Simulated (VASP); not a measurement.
InAs (relaxed from the zinc blende structure, space group F-43m) is relaxed at rising pressure, each step from the one before. Symmetry mostly holds the structure type, and other phases were not tried. The mesh follows the cell and is coarser in the runs from 10 GPa up, where there is a gap; a change of mesh leaves a small step in the series.

```yaml
crystal:
  lattice:
    - [0.00000, 3.04484, 3.04484]
    - [3.04484, 0.00000, 3.04484]
    - [3.04484, 3.04484, 0.00000]
  atoms:
    - { symbol: In, position: [0.00000, 0.00000, 0.00000] }
    - { symbol: As, position: [0.25000, 0.25000, 0.25000] }
```

Calculation: PBEsol GGA, VASP's PBE PAW potentials (set 64) (plane waves; VASP). Numerical set-up: 500 eV cut-off, Γ-centred meshes as in the table, first-order Methfessel-Paxton smearing of 0.10 eV at 0 and 5 GPa and Gaussian smearing of 0.05 eV from 10 GPa up, potentials In_d As.

Unless said otherwise, spin-orbit coupling is left out, though it shifts the bands of the heavy elements here.

| P (GPa) | V (Å³/atom) | H − H(0) (eV/atom) | space group | gap on the mesh (eV) | k-mesh |
|---|---|---|---|---|---|
| 0 | 28.23 | 0.000 | F-43m | 0.00 | 10×10×10 |
| 5 | 26.20 | 0.847 | F-43m | 0.00 | 11×11×11 |
| 10 | 24.77 | 1.643 | F-43m | 0.27 | 8×8×8 |
| 20 | 22.73 | 3.122 | F-43m | 0.70 | 8×8×8 |
| 30 | 21.35 | 4.496 | F-43m | 0.89 | 8×8×8 |
| 45 | 19.81 | 6.418 | F-43m | 0.69 | 8×8×8 |

Pressures at which the relaxation failed are left out.

The structure was generated: InAs was put into the zinc blende type (F-43m), its known phase at ambient pressure. Under high pressure real InAs turns into denser phases, so the high-pressure rows at the bottom of the table describe zinc blende held beyond its range of stability.
